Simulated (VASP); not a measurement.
These are PW91 GGA, VASP's PBE PAW potentials (set 64) (plane waves; VASP) values and carry that method's errors.

A VASP calculation is set up with these files.

File KPOINTS:
```
Automatic mesh
0
Gamma
7 7 4
0 0 0
```

### POSCAR
```
ZrSe2
1
    1.8845797762    -3.2641881554     0.0000000000
    1.8845797762     3.2641881554     0.0000000000
    0.0000000000     0.0000000000     6.5134352950
Zr Se
1 2
Direct
  0.0000000000   0.0000000000   0.0000000000
  0.3333330000   0.6666670000   0.2400884290
  0.6666670000   0.3333330000   0.7599115710
```

INCAR:
```
SYSTEM = ZrSe2
PREC = Accurate
ENCUT = 520
EDIFF = 1E-7
NELM = 100
ALGO = Normal
LREAL = .FALSE.
LASPH = .TRUE.
ISMEAR = 0
SIGMA = 0.05
GGA = 91
LMAXMIX = 4
LWAVE = .FALSE.
LCHARG = .FALSE.
ISIF = 4
IBRION = 2
NSW = 30
EDIFFG = -0.01
```

POTCAR, in this order: Zr_sv Se (PBE.64 set). Program: vasp_std.

What VASP printed:

File OSZICAR:
```
       N       E                     dE             d eps       ncg     rms          rms(c)
DAV:   1     0.175720585663E+03    0.17572E+03   -0.11613E+04   896   0.135E+03
DAV:   2    -0.109804381846E+02   -0.18670E+03   -0.18432E+03  1168   0.302E+02
DAV:   3    -0.209931155572E+02   -0.10013E+02   -0.99978E+01  1576   0.657E+01
DAV:   4    -0.212637839874E+02   -0.27067E+00   -0.27060E+00  1152   0.902E+00
DAV:   5    -0.212703912615E+02   -0.66073E-02   -0.66070E-02  1456   0.112E+00    0.141E+01
DAV:   6    -0.196867108952E+02    0.15837E+01   -0.75098E+00  1064   0.146E+01    0.572E+00
DAV:   7    -0.196267888879E+02    0.59922E-01   -0.50084E-01  1176   0.425E+00    0.260E+00
DAV:   8    -0.196254994861E+02    0.12894E-02   -0.92524E-02  1272   0.188E+00    0.519E-01
DAV:   9    -0.196268204388E+02   -0.13210E-02   -0.89906E-03  1216   0.731E-01    0.222E-01
DAV:  10    -0.196270932083E+02   -0.27277E-03   -0.10092E-03  1360   0.257E-01    0.746E-02
DAV:  11    -0.196270957073E+02   -0.24990E-05   -0.52383E-05  1176   0.507E-02    0.246E-02
DAV:  12    -0.196271155940E+02   -0.19887E-04   -0.44183E-05  1040   0.410E-02    0.857E-03
DAV:  13    -0.196271181218E+02   -0.25279E-05   -0.23171E-06  1288   0.899E-03    0.256E-03
DAV:  14    -0.196271186451E+02   -0.52329E-06   -0.12114E-06  1136   0.684E-03    0.853E-04
DAV:  15    -0.196271186444E+02    0.77307E-09   -0.82220E-08   984   0.175E-03
   1 F= -.19627119E+02 E0= -.19627119E+02  d E =-.196271E+02
       N       E                     dE             d eps       ncg     rms          rms(c)
DAV:   1    -0.196338487899E+02   -0.67301E-02   -0.48860E-01   896   0.343E+00    0.377E-01
DAV:   2    -0.196351388307E+02   -0.12900E-02   -0.19330E-02   992   0.705E-01    0.156E-01
DAV:   3    -0.196350856734E+02    0.53157E-04   -0.35499E-04  1272   0.113E-01    0.994E-02
DAV:   4    -0.196350732662E+02    0.12407E-04   -0.13741E-04  1048   0.686E-02    0.123E-02
DAV:   5    -0.196350714366E+02    0.18295E-05   -0.13876E-05  1040   0.228E-02    0.726E-03
DAV:   6    -0.196350707125E+02    0.72413E-06   -0.31181E-06  1072   0.103E-02    0.389E-03
DAV:   7    -0.196350705726E+02    0.13993E-06   -0.43707E-07  1032   0.396E-03    0.601E-04
DAV:   8    -0.196350705996E+02   -0.26985E-07   -0.91741E-09   528   0.727E-04
   2 F= -.19635071E+02 E0= -.19635071E+02  d E =-.795196E-02
       N       E                     dE             d eps       ncg     rms          rms(c)
DAV:   1    -0.196364088360E+02   -0.13383E-02   -0.64333E-01   896   0.394E+00    0.427E-01
DAV:   2    -0.196381240067E+02   -0.17152E-02   -0.25624E-02  1000   0.810E-01    0.175E-01
DAV:   3    -0.196380566610E+02    0.67346E-04   -0.45452E-04  1264   0.128E-01    0.112E-01
DAV:   4    -0.196380411786E+02    0.15482E-04   -0.18018E-04  1040   0.783E-02    0.142E-02
DAV:   5    -0.196380388037E+02    0.23749E-05   -0.18723E-05  1064   0.262E-02    0.832E-03
DAV:   6    -0.196380378922E+02    0.91147E-06   -0.42155E-06  1032   0.120E-02    0.453E-03
DAV:   7    -0.196380377201E+02    0.17218E-06   -0.57113E-07  1032   0.459E-03    0.689E-04
DAV:   8    -0.196380377545E+02   -0.34417E-07   -0.10776E-08   496   0.800E-04
   3 F= -.19638038E+02 E0= -.19638038E+02  d E =-.109191E-01
       N       E                     dE             d eps       ncg     rms          rms(c)
DAV:   1    -0.196472581794E+02   -0.92205E-02   -0.45286E-01   896   0.514E+00    0.463E-01
DAV:   2    -0.196412823044E+02    0.59759E-02   -0.28265E-02  1056   0.104E+00    0.227E-01
DAV:   3    -0.196402885547E+02    0.99375E-03   -0.21060E-03  1184   0.311E-01    0.983E-02
DAV:   4    -0.196400747369E+02    0.21382E-03   -0.63229E-04  1256   0.178E-01    0.302E-02
DAV:   5    -0.196400788470E+02   -0.41101E-05   -0.92570E-05  1152   0.569E-02    0.137E-02
DAV:   6    -0.196400774785E+02    0.13685E-05   -0.10520E-05  1144   0.181E-02    0.712E-03
DAV:   7    -0.196400783337E+02   -0.85521E-06   -0.37832E-06  1128   0.115E-02    0.175E-03
DAV:   8    -0.196400784554E+02   -0.12173E-06   -0.24346E-07   920   0.343E-03    0.879E-04
DAV:   9    -0.196400784709E+02   -0.15417E-07   -0.84930E-08   552   0.177E-03
   4 F= -.19640078E+02 E0= -.19640078E+02  d E =-.204072E-02
       N       E                     dE             d eps       ncg     rms          rms(c)
DAV:   1    -0.196475811124E+02   -0.75027E-02   -0.43500E-01   896   0.504E+00    0.453E-01
DAV:   2    -0.196418919517E+02    0.56892E-02   -0.26784E-02  1056   0.102E+00    0.222E-01
DAV:   3    -0.196409367138E+02    0.95524E-03   -0.20275E-03  1184   0.305E-01    0.959E-02
DAV:   4    -0.196407361283E+02    0.20059E-03   -0.59751E-04  1256   0.173E-01    0.293E-02
DAV:   5    -0.196407399832E+02   -0.38550E-05   -0.89178E-05  1136   0.555E-02    0.135E-02
DAV:   6    -0.196407385869E+02    0.13963E-05   -0.10118E-05  1144   0.178E-02    0.696E-03
DAV:   7    -0.196407393556E+02   -0.76870E-06   -0.37394E-06  1128   0.113E-02    0.174E-03
DAV:   8    -0.196407394619E+02   -0.10626E-06   -0.24476E-07   880   0.341E-03    0.858E-04
DAV:   9    -0.196407394743E+02   -0.12406E-07   -0.77988E-08   544   0.171E-03
   5 F= -.19640739E+02 E0= -.19640739E+02  d E =-.270172E-02
```

OUTCAR:
```
------------------------ aborting loop because EDIFF is reached ----------------------------------------
  FORCE on cell =-STRESS in cart. coord.  units (eV):
  Direction    XX          YY          ZZ          XY          YZ          ZX
  --------------------------------------------------------------------------------------
  Total        0.2163024      0.2163025      0.2094504     -0.0000000      0.0000000      0.0000000
  in kB        4.3245623      4.3245631      4.1875687     -0.0000000      0.0000000      0.0000000
  external PRESSURE =       4.2788980 kB  Pullay stress =       0.0000000 kB
  volume of cell :       80.14
      direct lattice vectors                 reciprocal lattice vectors
     1.897166623 -3.285989250  0.000000000     0.263550915 -0.152161179 -0.000000000
     1.897166623  3.285989250 -0.000000000     0.263550915  0.152161179  0.000000000
    -0.000000000 -0.000000000  6.427294507     0.000000000  0.000000000  0.155586460
  FREE ENERGIE OF THE ION-ELECTRON SYSTEM (eV)
  ---------------------------------------------------
  free  energy   TOTEN  =       -19.6407394743 eV

  energy  without entropy=      -19.6407394741  energy(sigma->0) =      -19.64073947

 reached required accuracy - stopping structural energy minimisation
```
(Selected blocks of OUTCAR.)

File CONTCAR:
```
ZrSe2
   1.00000000000000
     1.8971666225898569   -3.2859892501726753    0.0000000000000000
     1.8971666225898569    3.2859892501726753   -0.0000000000000000
    -0.0000000000000000   -0.0000000000000000    6.4272945072055325
  Zr              Se
     1     2
Direct
     0.0000000000000000    0.0000000000000000    0.0000000000000000
     0.3333330000000032    0.6666669999999968    0.2464997753722881
     0.6666669999999968    0.3333330000000032    0.7535002246277118
```

File OUTCAR:
```
 val. band max:        3.8331894246   @ k =   0.0000   0.0000   0.0000

 cond. band min:       4.2243558259   @ k =   0.4286   0.0000   0.5000


 Fermi energy:         4.0255448062

 k-point     1 :       0.0000    0.0000    0.0000
  band No.  band energies     occupation
      1     -45.5373      2.00000
      2     -23.6662      2.00000
      3     -23.5611      2.00000
      4     -23.5611      2.00000
      5      -9.2199      2.00000
      6      -8.1158      2.00000
      7      -0.6825      2.00000
      8       1.2822      2.00000
      9       1.2822      2.00000
     10       3.6518      2.00000
     11       3.8332      2.00000
     12       3.8332      2.00000
     13       4.9095      0.00000
     14       4.9095      0.00000
     15       5.3150      0.00000
     16       8.1019      0.00000

 k-point     2 :       0.1429    0.0000    0.0000
  band No.  band energies     occupation
      1     -45.5351      2.00000
      2     -23.6583      2.00000
      3     -23.5953      2.00000
      4     -23.5685      2.00000
      5      -9.0455      2.00000
      6      -8.1226      2.00000
      7      -0.4128      2.00000
      8       0.9875      2.00000
      9       1.3747      2.00000
     10       2.4982      2.00000
     11       3.2624      2.00000
     12       3.6460      2.00000
     13       4.9124      0.00000
     14       5.5037      0.00000
     15       5.6529      0.00000
     16       7.6540      0.00000

 k-point     3 :       0.2857    0.0000    0.0000
  band No.  band energies     occupation
      1     -45.5300      2.00000
      2     -23.6721      2.00000
      3     -23.6395      2.00000
      4     -23.5851      2.00000
      5      -8.6279      2.00000
      6      -8.1296      2.00000
      7       0.1702      2.00000
      8       0.6632      2.00000
      9       0.8854      2.00000
     10       1.4901      2.00000
     11       2.7275      2.00000
     12       2.9327      2.00000
     13       4.5981      0.00000
...
```

Without a dispersion term in the relaxation, distances and binding between the weakly bound layers, chains or molecules are unreliable, and so is what depends on them.

The compound is ZrSe2 in the 1T layered structure. This cell is one point of a volume scan, at 0.97 of the reference volume. Symmetry was kept, so distortions that lower it aren't found.
